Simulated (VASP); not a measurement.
VASP ran on this input.

**POSCAR**
```
HfS2
1
    1.8513000000    -3.2065450000     0.0000000000
    1.8513000000     3.2065450000     0.0000000000
    0.0000000000     0.0000000000     5.9670000000
Hf S
1 2
Direct
  0.0000000000   0.0000000000   0.0000000000
  0.3333330000   0.6666670000   0.2500000000
  0.6666670000   0.3333330000   0.7500000000
```

**INCAR**
```
SYSTEM = HfS2
PREC = Accurate
ENCUT = 400
EDIFF = 1E-6
NELM = 100
ALGO = Normal
LREAL = .FALSE.
LASPH = .TRUE.
ISMEAR = 1
SIGMA = 1.0
GGA = PE
LMAXMIX = 6
LWAVE = .FALSE.
LCHARG = .FALSE.
ISIF = 2
```

File KPOINTS:
```
Automatic mesh
0
Gamma
5 5 3
0 0 0
```

POTCAR, in this order: Hf_pv S (PBE.64 set). Program: vasp_std.

Output of the run:

File standard output:
```
 POSCAR found type information on POSCAR HfS
 POSCAR found :  2 types and       3 ions
 Reading from existing POTCAR
 Reading from existing POTCAR
 LDA part: xc-table for (Slater+PW92), standard interpolation
 POSCAR, INCAR and KPOINTS ok, starting setup
 WAVECAR not read
 entering main loop
       N       E                     dE             d eps       ncg     rms          rms(c)
DAV:   1     0.801195225924E+02    0.80120E+02   -0.97044E+03   360   0.105E+03
DAV:   2    -0.201530072428E+02   -0.10027E+03   -0.98446E+02   472   0.233E+02
DAV:   3    -0.247051808661E+02   -0.45522E+01   -0.45435E+01   493   0.472E+01
DAV:   4    -0.247596501614E+02   -0.54469E-01   -0.54450E-01   487   0.602E+00
DAV:   5    -0.247609341398E+02   -0.12840E-02   -0.12839E-02   486   0.815E-01    0.432E+01
DAV:   6    -0.228301251421E+02    0.19308E+01   -0.68862E+00   416   0.125E+01    0.344E+01
DAV:   7    -0.227588137633E+02    0.71311E-01   -0.15804E+00   504   0.783E+00    0.637E+00
DAV:   8    -0.227247498993E+02    0.34064E-01   -0.23627E-01   416   0.281E+00    0.142E+00
DAV:   9    -0.227211271274E+02    0.36228E-02   -0.23262E-02   500   0.988E-01    0.642E-01
DAV:  10    -0.227211726751E+02   -0.45548E-04   -0.42799E-03   472   0.376E-01    0.247E-01
DAV:  11    -0.227212031152E+02   -0.30440E-04   -0.17026E-04   500   0.101E-01    0.147E-01
DAV:  12    -0.227212128232E+02   -0.97079E-05   -0.37279E-05   486   0.350E-02    0.180E-02
DAV:  13    -0.227212146874E+02   -0.18642E-05   -0.17490E-05   515   0.210E-02    0.165E-02
DAV:  14    -0.227212146339E+02    0.53506E-07   -0.29271E-06   424   0.939E-03
   1 F= -.22721215E+02 E0= -.22795751E+02  d E =0.223608E+00
```

OUTCAR:
```
------------------------ aborting loop because EDIFF is reached ----------------------------------------
  FORCE on cell =-STRESS in cart. coord.  units (eV):
  Direction    XX          YY          ZZ          XY          YZ          ZX
  --------------------------------------------------------------------------------------
  Total       -2.3279109     -2.3279100     -2.0495220      0.0000000      0.0000000      0.0000000
  in kB      -52.6473804    -52.6473587    -46.3514142      0.0000000      0.0000000      0.0000000
  external PRESSURE =     -50.5487178 kB  Pullay stress =       0.0000000 kB
  volume of cell :       70.84
      direct lattice vectors                 reciprocal lattice vectors
     1.851300000 -3.206545000  0.000000000     0.270080484 -0.155931072  0.000000000
     1.851300000  3.206545000  0.000000000     0.270080484  0.155931072  0.000000000
     0.000000000  0.000000000  5.967000000     0.000000000  0.000000000  0.167588403
  FREE ENERGIE OF THE ION-ELECTRON SYSTEM (eV)
  ---------------------------------------------------
  free  energy   TOTEN  =       -22.7212146339 eV

  energy  without entropy=      -22.9448223985  energy(sigma->0) =      -22.79575056
```
(Selected blocks of OUTCAR.)

**Question.** The run ends quietly. Is anything wrong with it?

**Answer.** The cause: SIGMA is far too large. The run ends without an error. Against the sound run, the energy per atom (σ→0) stays essentially unchanged; the pressure falls by 0.24 GPa. To mend it, set ISMEAR = 0, set SIGMA = 0.05.

The mended run (PBE GGA, plane waves, VASP's PBE PAW potentials (set 64)) converges, and its OSZICAR ends with
```
   1 F= -.22794468E+02 E0= -.22794468E+02  d E =-.815006E-16
```

The compound is HfS2 in the 1T layered structure. The cell was not relaxed at this level.
